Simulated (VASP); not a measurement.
Crystal: Mg3CdO4.

```
Cd Mg O
1.0
     3.06319    0.00000    0.00000
     0.00000    3.06319    0.00000
     0.00000    0.00000    8.60000
Cd Mg O
1 3 4
Direct
  0.00000 0.00000 0.00000
  0.50000 0.50000 0.25814
  0.00000 0.00000 0.50000
  0.50000 0.50000 0.74186
  0.50000 0.50000 0.00000
  0.00000 0.00000 0.25814
  0.50000 0.50000 0.50000
  0.00000 0.00000 0.74186
```

The cell comes from a database or a generator and needn't be the stable form of this composition.

```yaml
Program: VASP 6.6.1
Task: relaxation of cell and atoms
Functional: PBEsol
Potentials_or_basis: VASP PAW PBE potentials, release 64 (Cd, Mg, O)
Cutoff: 600 eV
k_mesh: 8 × 8 × 3
Occupations: fermi-dirac, width 0.05 eV
Spin: no spin polarisation
```

At the start: pressure 7.6 GPa; volume 10.09 Å³/atom.

Question: How do energy, volume and symmetry change on relaxing?

Answer: Over 9 steps the energy falls by 19.9 meV/atom and the volume is 10.53 Å³/atom (+4.4 %); space group P4/mmm (No. 123, to 0.05 Å).

The path:
| step | energy change (eV) | largest force (eV/Å) | pressure (GPa) | volume (Å³) |
| --- | --- | --- | --- | --- |
| 1 | 0.0000 | 1.2476 | 7.60 | 80.69 |
| 2 | -0.1141 | 0.4397 | -3.89 | 86.41 |
| 3 | -0.1406 | 0.2665 | -0.75 | 84.60 |
| 4 | -0.1516 | 0.2103 | -0.14 | 84.25 |
| 5 | -0.1553 | 0.1802 | 0.52 | 83.91 |
| 6 | -0.1586 | 0.0208 | 0.02 | 84.22 |
| 7 | -0.1586 | 0.0036 | -0.05 | 84.27 |
| 8 | -0.1591 | 0.0081 | -0.02 | 84.25 |
| 9 | -0.1592 | 0.0096 | 0.00 | 84.24 |

Final structure:
```cif
data_structure
_symmetry_space_group_name_H-M 'P 1'
_symmetry_Int_Tables_number 1
_cell_length_a 3.1054
_cell_length_b 3.1054
_cell_length_c 8.7356
_cell_angle_alpha 90.000
_cell_angle_beta 90.000
_cell_angle_gamma 90.000
_cell_volume 84.24
loop_
_atom_site_label
_atom_site_type_symbol
_atom_site_fract_x
_atom_site_fract_y
_atom_site_fract_z
_atom_site_occupancy
Cd1 Cd 0.00000 0.00000 0.00000 1
Mg1 Mg 0.50000 0.50000 0.26156 1
Mg2 Mg 0.00000 0.00000 0.50000 1
Mg3 Mg 0.50000 0.50000 0.73844 1
O1 O 0.50000 0.50000 0.00000 1
O2 O 0.00000 0.00000 0.26655 1
O3 O 0.50000 0.50000 0.50000 1
O4 O 0.00000 0.00000 0.73345 1
```

Caveat: the PAW data sets were made with another functional, which shifts forces and pressure a little.

Cost: the PBEsol cell relaxation behind this (8 atoms in its input) took 59 s (wall time) on 8 MPI ranks of Intel Xeon Platinum 8488C (Sapphire Rapids). Command: `mpirun -np 8 vasp_std > vasp.out`. The host was shared with other jobs.
